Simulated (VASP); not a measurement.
Calculation: optB86b-vdW, VASP's PBE PAW potentials (set 64) (plane waves; VASP).

VASP ran on this input.

### KPOINTS
```
Automatic mesh
0
Gamma
7 7 7
0 0 0
```

File POSCAR:
```
Ag2O
1
    4.8430384058     0.0000000000     0.0000000000
    0.0000000000     4.8430384058     0.0000000000
    0.0000000000     0.0000000000     4.8430384058
Ag O
4 2
Direct
  0.7500000000   0.2500000000   0.7500000000
  0.2500000000   0.7500000000   0.7500000000
  0.7500000000   0.7500000000   0.2500000000
  0.2500000000   0.2500000000   0.2500000000
  0.0000000000   0.0000000000   0.0000000000
  0.5000000000   0.5000000000   0.5000000000
```

**INCAR**
```
SYSTEM = Ag2O
PREC = Accurate
ENCUT = 520
EDIFF = 1E-7
NELM = 100
ALGO = Normal
LREAL = .FALSE.
LASPH = .TRUE.
ISMEAR = 1
SIGMA = 0.1
GGA = MK
PARAM1 = 0.1234
PARAM2 = 1.0
LUSE_VDW = .TRUE.
AGGAC = 0.0
LMAXMIX = 4
LWAVE = .FALSE.
LCHARG = .FALSE.
ISIF = 2
```

POTCAR, in this order: Ag O (PBE.64 set). Program: vasp_std.

The resulting files:

OUTCAR:
```
 ion  position               nearest neighbor table
   1  0.750  0.250  0.750-   5 2.10   6 2.10   4 3.42   2 3.42   3 3.42   3 3.42   4 3.42   2 3.42
                             3 3.42   3 3.42   2 3.42   4 3.42   4 3.42   2 3.42
   2  0.250  0.750  0.750-   5 2.10   6 2.10   4 3.42   1 3.42   3 3.42   3 3.42   4 3.42   1 3.42
                             4 3.42   4 3.42   1 3.42   3 3.42   3 3.42   1 3.42
   3  0.750  0.750  0.250-   5 2.10   6 2.10   4 3.42   1 3.42   2 3.42   1 3.42   2 3.42   1 3.42
                             4 3.42   1 3.42   2 3.42   4 3.42   2 3.42   4 3.42
   4  0.250  0.250  0.250-   5 2.10   6 2.10   3 3.42   1 3.42   2 3.42   1 3.42   2 3.42   2 3.42
                             3 3.42   2 3.42   1 3.42   3 3.42   1 3.42   3 3.42
   5  0.000  0.000  0.000-   1 2.10   2 2.10   3 2.10   4 2.10
   6  0.500  0.500  0.500-   1 2.10   2 2.10   3 2.10   4 2.10
  LATTYP: Found a simple cubic cell.
 ALAT       =     4.8430384058
 Subroutine PRICEL returns:
 Original cell was already a primitive cell.
 Subroutine GETGRP returns: Found 48 space group operations
The static configuration has the point symmetry T_d .
 The point group associated with its full space group is O_h .
The dynamic configuration has the point symmetry T_d .
 Subroutine INISYM returns: Found 48 space group operations
 Subroutine IBZKPT returns following result:
 Found     20 irreducible k-points:

 Following reciprocal coordinates:
            Coordinates               Weight
...
```

File OSZICAR:
```
       N       E                     dE             d eps       ncg     rms          rms(c)
DAV:   1     0.399527049313E+03    0.39953E+03   -0.28739E+04  1320   0.162E+03
DAV:   2     0.129164798789E+02   -0.38661E+03   -0.37454E+03  1492   0.357E+02
DAV:   3    -0.100249308519E+02   -0.22941E+02   -0.22691E+02  1487   0.849E+01
DAV:   4    -0.103391490889E+02   -0.31422E+00   -0.31384E+00  1425   0.108E+01
DAV:   5    -0.103425982707E+02   -0.34492E-02   -0.34446E-02  1528   0.110E+00    0.187E+01
DAV:   6    -0.664737664573E+01    0.36952E+01   -0.26131E+01  1654   0.368E+01    0.113E+01
DAV:   7    -0.626063692553E+01    0.38674E+00   -0.26469E+00  1497   0.131E+01    0.789E+00
DAV:   8    -0.634905338591E+01   -0.88416E-01   -0.15183E+00  1381   0.674E+00    0.366E+00
DAV:   9    -0.623756069925E+01    0.11149E+00   -0.38986E-01  1533   0.381E+00    0.532E-01
DAV:  10    -0.623858672684E+01   -0.10260E-02   -0.21306E-02  1349   0.936E-01    0.261E-01
DAV:  11    -0.623845286655E+01    0.13386E-03   -0.73911E-04  1592   0.152E-01    0.145E-01
DAV:  12    -0.623843938319E+01    0.13483E-04   -0.23682E-04  1355   0.977E-02    0.199E-02
DAV:  13    -0.623843455217E+01    0.48310E-05   -0.40865E-05  1979   0.464E-02    0.122E-02
DAV:  14    -0.623843446287E+01    0.89296E-07   -0.38089E-06  1355   0.123E-02    0.556E-03
DAV:  15    -0.623843438497E+01    0.77904E-07   -0.18762E-06  1438   0.722E-03    0.192E-03
DAV:  16    -0.623843436473E+01    0.20239E-07   -0.28109E-07  1108   0.352E-03
   1 F= -.62384344E+01 E0= -.62385868E+01  d E =0.457314E-03
```

### OUTCAR
```
------------------------ aborting loop because EDIFF is reached ----------------------------------------
  FORCE on cell =-STRESS in cart. coord.  units (eV):
  Direction    XX          YY          ZZ          XY          YZ          ZX
  --------------------------------------------------------------------------------------
  Total       -2.8717781     -2.8717781     -2.8717781     -0.0000000      0.0000000      0.0000000
  in kB      -40.5049154    -40.5049154    -40.5049154     -0.0000000      0.0000000      0.0000000
  external PRESSURE =     -40.5049154 kB  Pullay stress =       0.0000000 kB
  volume of cell :      113.59
      direct lattice vectors                 reciprocal lattice vectors
     4.843038406  0.000000000  0.000000000     0.206481947  0.000000000  0.000000000
     0.000000000  4.843038406  0.000000000     0.000000000  0.206481947  0.000000000
     0.000000000  0.000000000  4.843038406     0.000000000  0.000000000  0.206481947
  FREE ENERGIE OF THE ION-ELECTRON SYSTEM (eV)
  ---------------------------------------------------
  free  energy   TOTEN  =        -6.2384343647 eV

  energy  without entropy=       -6.2388916788  energy(sigma->0) =       -6.23858680
```
(Selected blocks of OUTCAR.)

The compound is Ag2O in the cuprite structure. This cell is one point of a volume scan, at 1.06 of the reference volume.
